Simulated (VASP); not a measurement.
The cell holds one BaS (rock salt) (100) slab, with vacuum along c, ions free to move until forces fall under 0.03 eV/Å, no reconstruction beyond this cell, dipole correction on. Ionisation potential and electron affinity count from the cell's own band edges, surface states included.

Consider the following.

```yaml
crystal:
  lattice:
    - [4.56501, 0.00000, 0.00000]
    - [0.00000, 4.56501, 0.00000]
    - [0.00000, 0.00000, 28.06650]
  atoms:
    - { symbol: Ba, position: [0.00000, 0.50000, 0.32939] }
    - { symbol: Ba, position: [0.50000, 0.00000, 0.44200] }
    - { symbol: Ba, position: [0.00000, 0.50000, 0.55800] }
    - { symbol: Ba, position: [0.50000, 0.00000, 0.67061] }
    - { symbol: S, position: [0.00000, 0.50000, 0.44133] }
    - { symbol: S, position: [0.50000, 0.00000, 0.32933] }
    - { symbol: S, position: [0.00000, 0.50000, 0.67067] }
    - { symbol: S, position: [0.50000, 0.00000, 0.55867] }
```

Calculation: PBE GGA, VASP's PBE PAW potentials (set 64) (plane waves; VASP 6.6.1). Run with 400 eV cut-off, 5×5×1 Γ-centred mesh, Gaussian smearing of 0.050 eV, potentials Ba_sv S.

Unless said otherwise, spin-orbit coupling is left out, though it shifts the bands of the heavy elements here.

```yaml
surface_energy: 0.31 J/m²
ionisation_potential: 4.17 eV
electron_affinity: 2.06 eV
band gap (on the k-mesh): 2.11 eV
```

The cell is a thin slab with vacuum, built from BaS (rock salt): (100) face.
